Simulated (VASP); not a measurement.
# MgCd2S3 (P6/mmm) in VASP: further runs

The runs below take MgCd2S3 through relaxation of cell and atoms, with PBE.

Program: VASP 6.6.1. These are calculated values, not measurements. Logs are shortened: lines on timing, memory, paths and dates and some standing lists are left out, and cuts for length are marked.

## 1. Starting point

Symmetry: P6/mmm, No. 191, hexagonal system. The conventional cell has a = 6.142 Å, b = 6.142 Å, c = 4.080 Å, α = 90.00°, β = 90.00°, γ = 120.00°. Around Mg (site symmetry 6/mmm) lie 6 Cd at 3.55 Å and 12 S at 3.69 Å. Cd (site symmetry -6m2) is surrounded by 6 S at 2.70 Å. Around S (site symmetry mmm) lie 4 Cd at 2.70 Å and 4 S at 3.07 Å.

The cell was built by a generator and needn't be a form met in nature.

## 2. Relaxation of cell and atoms, PBE

Input file INCAR:

```
PREC = Normal
ENCUT = 520
EDIFF = 1E-4
ISMEAR = 0
SIGMA = 0.15
LREAL = False
LASPH = True
NELM = 60
ALGO = Fast
ISIF = 3
LWAVE = False
LCHARG = False
GGA = PE
IBRION = 2
NSW = 24
EDIFFG = -0.08
```

Input file KPOINTS:

```
regular mesh
0
Gamma
  3 3 4
```

Input file POSCAR:

```
MgCd2S3
1.0
    6.1423457000      0.0000000000      0.0000000000
   -3.0711728500      5.3194274200      0.0000000000
    0.0000000000      0.0000000000      4.0799567400
Mg Cd S
1 2 3
Direct
    0.0000000000      0.0000000000      0.0000000000
    0.3333333300      0.6666666700      0.0000000000
    0.6666666700      0.3333333300      0.0000000000
    0.0000000000      0.5000000000      0.5000000000
    0.5000000000      0.5000000000      0.5000000000
    0.5000000000      0.0000000000      0.5000000000
```

Potentials or basis: VASP PAW PBE potentials, release 64 (Mg, Cd, S).

The run is started by

```
> cat potpaw_PBE.64/Mg/POTCAR potpaw_PBE.64/Cd/POTCAR potpaw_PBE.64/S/POTCAR > POTCAR
> mpirun -np 1 vasp_std > vasp.out
```

OUTCAR:

```text
PREC = Normal
   ENCUT = 520
   EDIFF = 1E-4
   ISMEAR = 0
   LREAL = False
   LASPH = True
   NELM = 60
   ISIF = 3
   GGA = PE
   IBRION = 2
   NSW = 24
   EDIFFG = -0.08

 ion  position               nearest neighbor table
   1  0.000  0.000  0.000-   2 3.55   3 3.55   3 3.55   2 3.55   3 3.55   2 3.55
   2  0.333  0.667  0.000-   4 2.70   4 2.70   6 2.70   6 2.70   5 2.70   5 2.70   1 3.55   3 3.55
                             3 3.55   1 3.55   1 3.55   3 3.55
   3  0.667  0.333  0.000-   4 2.70   4 2.70   6 2.70   6 2.70   5 2.70   5 2.70   1 3.55   2 3.55
                             2 3.55   1 3.55   1 3.55   2 3.55
   4  0.000  0.500  0.500-   2 2.70   3 2.70   2 2.70   3 2.70
   5  0.500  0.500  0.500-   2 2.70   3 2.70   2 2.70   3 2.70
   6  0.500  0.000  0.500-   2 2.70   3 2.70   2 2.70   3 2.70

  LATTYP: Found a hexagonal cell.
 ALAT       =     6.1423457000
 C/A-ratio  =     0.6642343071

  Lattice vectors:

 A1 = (   6.1423457000,   0.0000000000,   0.0000000000)
 A2 = (  -3.0711728500,   5.3194274200,   0.0000000000)
 A3 = (   0.0000000000,   0.0000000000,   4.0799567400)

Analysis of symmetry for initial positions (statically):
=====================================================================
 Subroutine PRICEL returns:
 Original cell was already a primitive cell.

 Routine SETGRP: Setting up the symmetry group for a
 hexagonal supercell.

 Subroutine GETGRP returns: Found 24 space group operations
 (whereof 24 operations were pure point group operations)
 out of a pool of 24 trial point group operations.

The static configuration has the point symmetry D_6h.

Analysis of symmetry for dynamics (positions and initial velocities):
=====================================================================
 Subroutine PRICEL returns:
 Original cell was already a primitive cell.

 Routine SETGRP: Setting up the symmetry group for a
 hexagonal supercell.

 Subroutine GETGRP returns: Found 24 space group operations
 (whereof 24 operations were pure point group operations)
 out of a pool of 24 trial point group operations.

The dynamic configuration has the point symmetry D_6h.

 Subroutine INISYM returns: Found 24 space group operations
 (whereof 24 operations are pure point group operations),
 and found     1 'primitive' translations

----------------------------------------------------------------------------------------

                                     Primitive cell

  volume of cell :     133.3075

  direct lattice vectors                    reciprocal lattice vectors
     6.142345700  0.000000000  0.000000000     0.162804252  0.093995079  0.000000000
    -3.071172850  5.319427420  0.000000000     0.000000000  0.187990158  0.000000000
     0.000000000  0.000000000  4.079956740     0.000000000  0.000000000  0.245100638

  length of vectors
     6.142345700  6.142345704  4.079956740     0.187990158  0.187990158  0.245100638

  position of ions in fractional coordinates (direct lattice)
     0.000000000  0.000000000  0.000000000
     0.333333330  0.666666670  0.000000000
     0.666666670  0.333333330  0.000000000
     0.000000000  0.500000000  0.500000000
     0.500000000  0.500000000  0.500000000
     0.500000000  0.000000000  0.500000000

  ion indices of the primitive-cell ions
   primitive index   ion index
                 1           1
                 2           2
                 3           3
                 4           4
                 5           5
                 6           6

----------------------------------------------------------------------------------------

 KPOINTS: regular mesh

Automatic generation of k-mesh.
 Grid dimensions read from file:
 generate k-points for:    3    3    4

 Generating k-lattice:

  Cartesian coordinates                     Fractional coordinates (reciprocal lattice)
     0.054268084  0.031331693  0.000000000     0.333333333  0.000000000  0.000000000
     0.000000000  0.062663386  0.000000000     0.000000000  0.333333333  0.000000000
     0.000000000  0.000000000  0.061275160     0.000000000  0.000000000  0.250000000

  Length of vectors
     0.062663386  0.062663386  0.061275160

  Shift w.r.t. Gamma in fractional coordinates (k-lattice)
     0.000000000  0.000000000  0.000000000

 Subroutine IBZKPT returns following result:
 ===========================================

 Found      9 irreducible k-points:

 Following reciprocal coordinates:
            Coordinates               Weight
  0.000000  0.000000  0.000000      1.000000
  0.333333  0.000000  0.000000      6.000000
  0.333333  0.333333  0.000000      2.000000
  0.000000  0.000000  0.250000      2.000000
  0.333333  0.000000  0.250000     12.000000
  0.333333  0.333333  0.250000      4.000000
  0.000000  0.000000  0.500000      1.000000
  0.333333  0.000000  0.500000      6.000000
  0.333333  0.333333  0.500000      2.000000
   k-points           NKPTS =      9   k-points in BZ     NKDIM =      9   number of bands    NBANDS=     26
   number of dos      NEDOS =    301   number of ions     NIONS =      6
   total plane-waves  NPLWV =  31104
   dimension x,y,z NGX =    36 NGY =   36 NGZ =   24
   dimension x,y,z NGXF=    72 NGYF=   72 NGZF=   48
   ions per type =               1   2   3
   NGX,Y,Z   is equivalent  to a cutoff of   9.74,  9.74,  9.78 a.u.
   NGXF,Y,Z  is equivalent  to a cutoff of  19.49, 19.49, 19.56 a.u.
 SYSTEM =  unknown system
   PREC   = normal    normal or accurate (medium, high low for compatibility)
   ISTART =      0    job   : 0-new  1-cont  2-samecut
   ICHARG =      2    charge: 1-file 2-atom 10-const
   ISPIN  =      1    spin polarized calculation?
   LNONCOLLINEAR =      F non collinear calculations
   LSORBIT =      F    spin-orbit coupling
   LASPH  =      T    aspherical Exc in radial PAW
   ENCUT  =  520.0 eV  38.22 Ry    6.18 a.u.  11.42 11.42  7.59*2*pi/ulx,y,z
   NELM   =     60;   NELMIN=  2; NELMDL= -5     # of ELM steps
   EDIFF  = 0.1E-03   stopping-criterion for ELM
   LREAL  =      F    real-space projection
   EDIFFG = -.8E-01   stopping-criterion for IOM
   NSW    =     24    number of steps for IOM
   IBRION =      2    ionic relax: 0-MD 1-quasi-New 2-CG
   NFREE  =      1    steps in history (QN), initial steepest desc. (CG)
   ISIF   =      3    stress and relaxation
   ISYM   =      2    0-nonsym 1-usesym 2-fastsym
   POTIM  = 0.5000    time-step for ionic-motion
   TEBEG  =    0.0;   TEEND  =   0.0 temperature during run
   PSTRESS=    0.0 pullay stress
   NELECT =      44.0000    total number of electrons
   NUPDOWN=      -1.0000    fix difference up-down
   EMIN   =  10.00;   EMAX   =-10.00  energy-range for DOS
   EFERMI =   0.00;   METHOD = LEGACY
   ISMEAR =     0;   SIGMA  =   0.15  broadening in eV -4-tet -1-fermi 0-gaus
   EFERMI_NEDOS =   21; number of points for ismear=-14 and -15
   IALGO  =     68    algorithm
   IMIX   =      4    mixing-type and parameters
     AMIX     =   0.40;   BMIX     =  1.00
     AMIX_MAG =   1.60;   BMIX_MAG =  1.00
  volume/ion in A,a.u.               =      22.22       149.93
  Fermi-wavevector in a.u.,A,eV,Ry     =   1.131377  2.137993 17.415658  1.280015
  Thomas-Fermi vector in A             =   2.268076
   LORBIT       =      0    0 simple, 1 ext, 2 COOP (PROOUT), +10 PAW based schemes
   GGA     = PE    functional components
   LHFCALC =     F    Hartree Fock is set to
   AEXX    =    0.0000 exact exchange contribution
   IVDW    =     0    specifies the selected vdW correction
   LEPSILON=     F    determine dielectric tensor
   LRPA    =     F    only Hartree local field effects (RPA)
 conjugate gradient relaxation of ions
 non-spin polarized calculation
 RMM-DIIS sequential band-by-band and
 Gauss-broadening in eV      SIGMA  =   0.15
  energy-cutoff  :      520.00
  volume of cell :      133.31
 maximum number of plane-waves:      3612
   NGX = 23   NGY = 23   NGZ = 15

--------------------------------------- Ionic step        1  -------------------------------------------

 number of electron      43.9999994 magnetization

 Free energy of the ion-electron system (eV)
  ---------------------------------------------------
  ext. energy  EPLUGINS =         0.00000000
  ---------------------------------------------------
  free energy    TOTEN  =       -14.00744161 eV

  energy without entropy =      -13.94818478  energy(sigma->0) =      -13.97781319

------------------------ aborting loop because EDIFF is reached ----------------------------------------

  FORCE on cell =-STRESS in cart. coord.  units (eV):
  Direction    XX          YY          ZZ          XY          YZ          ZX
  --------------------------------------------------------------------------------------
  -------------------------------------------------------------------------------------
  Total        4.6058139      4.6058139     -1.3589179      0.0000000      0.0000000      0.0000000
  in kB       55.3556902     55.3556903    -16.3323663      0.0000000      0.0000000      0.0000000
  external PRESSURE =      31.4596714 kB  Pullay stress =       0.0000000 kB
[... 101 lines left out ...]
  FREE ENERGIE OF THE ION-ELECTRON SYSTEM (eV)
  ---------------------------------------------------
  free  energy   TOTEN  =       -14.5053571312 eV

  energy  without entropy=      -14.4138246661  energy(sigma->0) =      -14.45959090

[... ionic steps 4 to 12 ...]

--------------------------------------- Ionic step       13  -------------------------------------------

 number of electron      44.0000050 magnetization

------------------------ aborting loop because EDIFF is reached ----------------------------------------

  FORCE on cell =-STRESS in cart. coord.  units (eV):
  Direction    XX          YY          ZZ          XY          YZ          ZX
  --------------------------------------------------------------------------------------
  -------------------------------------------------------------------------------------
  Total       -0.5041180     -0.5041180      2.5830324      0.0000000      0.0000000      0.0000000
  in kB       -5.1394188     -5.1394189     26.3336854      0.0000000      0.0000000      0.0000000
  external PRESSURE =       5.3516159 kB  Pullay stress =       0.0000000 kB
[... 65 lines left out ...]
  energy  without entropy=      -15.0973326729  energy(sigma->0) =      -15.10355932

--------------------------------------- Ionic step       15  -------------------------------------------

 number of electron      43.9999960 magnetization

 Free energy of the ion-electron system (eV)
  ---------------------------------------------------
  ext. energy  EPLUGINS =         0.00000000
  ---------------------------------------------------
  free energy    TOTEN  =       -15.12775547 eV

  energy without entropy =      -15.11442304  energy(sigma->0) =      -15.12108925

 E-fermi :   1.6834     XC(G=0):  -8.7347

 val. band max:        1.6577329208   @ k =   0.0000   0.0000   0.5000
 cond. band min:       2.1881056636   @ k =   0.0000   0.0000   0.0000
 fundamental gap:      0.5303727427
 Fermi energy:         1.6833865004

 k-point     1 :       0.0000    0.0000    0.0000
  band No.  band energies     occupation
      1     -11.4792      2.00000
      2     -10.8834      2.00000
      3     -10.8834      2.00000
      4      -7.3698      2.00000
      5      -7.2426      2.00000
      6      -6.7450      2.00000
[... 283 lines left out ...]
  FREE ENERGIE OF THE ION-ELECTRON SYSTEM (eV)
  ---------------------------------------------------
  free  energy   TOTEN  =       -15.1277554653 eV

  energy  without entropy=      -15.1144230388  energy(sigma->0) =      -15.12108925

 reached required accuracy - stopping structural energy minimisation
```

Run time: 2.1 min. Hardware: 1 thread of Intel Xeon Platinum 8488C (Sapphire Rapids), shared host; peak memory 0.2 GiB.

What came out:

- Free energy: -15.1278 eV
- Relaxed volume: 26.16 Å³/atom
- Relaxed cell: a = 7.712 Å, b = 7.712 Å, c = 3.048 Å, α = 90.00°, β = 90.00°, γ = 120.00°
- Space group after relaxing (to 0.05 Å): P6/mmm (No. 191)
- Energy gained by relaxing: 186.7 meV/atom
- Ionic steps: 15
- Pressure after relaxing: 0.0 GPa
- Band gap on the k mesh: none (metal or under the smearing width)

Step by step:
| step | energy change (eV) | largest force (eV/Å) | pressure (GPa) | volume (Å³) |
| --- | --- | --- | --- | --- |
| 1 | 0.0000 | 0.0000 | 3.15 | 133.31 |
| 2 | -0.2974 | 0.0000 | 0.02 | 141.80 |
| 3 | -0.4979 | 0.0000 | -3.25 | 155.44 |
| 4 | -0.6760 | 0.0000 | -2.80 | 155.62 |
| 5 | -0.8962 | 0.0000 | -2.25 | 155.22 |
| 6 | -1.0709 | 0.0000 | 1.03 | 151.40 |
| 7 | 11.0167 | 0.0000 | 43.82 | 129.99 |
| 8 | -1.0759 | 0.0000 | 1.23 | 151.18 |
| 9 | -0.8646 | 0.0000 | 4.49 | 147.65 |
| 10 | -1.0841 | 0.0000 | 1.74 | 150.67 |
| 11 | -1.0670 | 0.0000 | 2.58 | 149.74 |
| 12 | -1.0827 | 0.0000 | 1.94 | 150.26 |
| 13 | -1.0788 | 0.0000 | 0.54 | 157.16 |
| 14 | -1.1023 | 0.0000 | 1.27 | 153.58 |
| 15 | -1.1203 | 0.0000 | 0.03 | 156.96 |

Final structure:
```cif
data_structure
_symmetry_space_group_name_H-M 'P 1'
_symmetry_Int_Tables_number 1
_cell_length_a 7.7117
_cell_length_b 7.7117
_cell_length_c 3.0475
_cell_angle_alpha 90.000
_cell_angle_beta 90.000
_cell_angle_gamma 120.000
_cell_volume 156.96
loop_
_atom_site_label
_atom_site_type_symbol
_atom_site_fract_x
_atom_site_fract_y
_atom_site_fract_z
_atom_site_occupancy
Mg1 Mg 0.00000 0.00000 0.00000 1
Cd1 Cd 0.33333 0.66667 0.00000 1
Cd2 Cd 0.66667 0.33333 0.00000 1
S1 S 0.00000 0.50000 0.50000 1
S2 S 0.50000 0.50000 0.50000 1
S3 S 0.50000 0.00000 0.50000 1
```

Levels at points of the mesh, in eV from the Fermi level:
```
           k point  band 18  band 19  band 20  band 21  band 22  band 23  band 24  band 25  band 26
(0.00, 0.00, 0.00)    -1.48    -1.48    -1.24    -0.13     0.50     1.14     1.14     4.18     4.18
(0.00, 0.00, 0.50)    -1.16    -1.16    -0.32    -0.32    -0.19    -0.03     1.51     2.46     3.31
```

Caveat: the k mesh is coarse (spacing up to 0.39 Å⁻¹), so the values aren't converged; the volume moved by over 15 % at a fixed basis, so the end points are rough; the relaxation stopped at a loose force limit of 0.08 eV/Å, so its end isn't a converged minimum.

## 3. Relaxation of cell and atoms, PBE

This run uses another cell than the first one, of 25.91 Å³/atom, 1.166 times its volume.

INCAR is that of step 2.

Input file KPOINTS:

```
regular mesh
0
Gamma
  4 4 2
```

Input file POSCAR:

```
MgCd2S3
1.0
    4.2255279800      0.0000000000      0.0000000000
   -2.1127639900      3.6594145800      0.0000000000
    0.0000000000      0.0000000000     10.0518775400
Mg Cd S
1 2 3
Direct
    0.0000000000      0.0000000000      0.5000000000
    0.6666666700      0.3333333300      0.7492159000
    0.6666666700      0.3333333300      0.2507841000
    0.0000000000      0.0000000000      0.0000000000
    0.3333333300      0.6666666700      0.5000000000
    0.3333333300      0.6666666700      0.0000000000
```

Potentials or basis: VASP PAW PBE potentials, release 64 (Mg, Cd, S).

The run is started by

```
> cat potpaw_PBE.64/Mg/POTCAR potpaw_PBE.64/Cd/POTCAR potpaw_PBE.64/S/POTCAR > POTCAR
> mpirun -np 1 vasp_std > vasp.out
```

Wall time 2 min (1 thread of Intel Xeon Platinum 8488C (Sapphire Rapids), shared host); peak memory 0.19 GiB.

It converged, with:

- Free energy: -15.1702 eV
- Relaxed volume: 23.25 Å³/atom
- Relaxed cell: a = 4.307 Å, b = 4.307 Å, c = 8.681 Å, α = 90.00°, β = 90.00°, γ = 120.00°
- Space group after relaxing (to 0.05 Å): P-6m2 (No. 187)
- Energy gained by relaxing: 55.4 meV/atom
- Ionic steps: 13
- Pressure after relaxing: -0.2 GPa
- Largest force after relaxing: 0.052 eV/Å
- Band gap on the k mesh: none (metal or under the smearing width)

Forces in eV/Å, atoms in the order of the input:
```
Mg   0.000  0.000  0.000
Cd   0.000  0.000 -0.052
Cd   0.000  0.000  0.052
S    0.000  0.000  0.000
S    0.000  0.000  0.000
S    0.000  0.000  0.000
```

Stress tensor (GPa, compression positive):
```
-0.18  0.00  0.00
 0.00 -0.18  0.00
 0.00  0.00 -0.38
```

Step by step:
```tsv
step	energy change (eV)	largest force (eV/Å)	pressure (GPa)	volume (Å³)
1	0.0000	0.3770	-1.07	155.43
2	-0.0279	0.3718	-0.08	151.59
3	-0.0359	0.3775	0.44	149.06
4	-0.0653	0.3724	0.28	148.31
5	-0.1531	0.3176	0.00	146.02
6	-0.2959	0.1469	0.35	141.20
7	-0.1316	0.8254	2.69	130.55
8	-0.3228	0.0341	0.38	139.03
9	-0.3248	0.1652	0.50	137.29
10	-0.3278	0.0202	0.53	138.13
11	-0.3277	0.0843	0.51	137.90
12	-0.3146	0.0008	-1.26	142.68
13	-0.3327	0.0523	-0.25	139.48
```

Final structure:
```xyz
6
Lattice="4.3073 0.0000 0.0000 -2.1537 3.7302 0.0000 0.0000 0.0000 8.6807" Properties=species:S:1:pos:R:3 pbc="T T T"
Mg    0.0000    0.0000    4.3403
Cd    2.1537    1.2434    6.8449
Cd    2.1537    1.2434    1.8358
S     0.0000    0.0000    0.0000
S     0.0000    2.4868    4.3403
S     0.0000    2.4868    0.0000
```

Levels at points of the mesh, in eV from the Fermi level:
| k point | band 19 | band 20 | band 21 | band 22 | band 23 | band 24 | band 25 | band 26 |
| --- | --- | --- | --- | --- | --- | --- | --- | --- |
| (0.00, 0.00, 0.00) | -2.88 | -2.64 | -1.02 | -1.02 | -0.34 | 1.33 | 1.46 | 4.33 |
| (0.50, 0.00, 0.00) | -3.15 | -2.16 | -0.25 | -0.01 | 0.68 | 1.40 | 1.90 | 2.86 |
| (0.00, 0.00, 0.50) | -2.88 | -1.07 | -1.02 | -1.02 | -0.37 | -0.33 | 3.19 | 3.40 |
| (0.50, 0.00, 0.50) | -2.83 | -2.68 | -0.51 | -0.03 | 0.70 | 1.90 | 2.03 | 2.22 |

Caveat: the k mesh is coarse (spacing up to 0.43 Å⁻¹), so the values aren't converged; the relaxation stopped at a loose force limit of 0.08 eV/Å, so its end isn't a converged minimum.

[end of part 1 of 2]
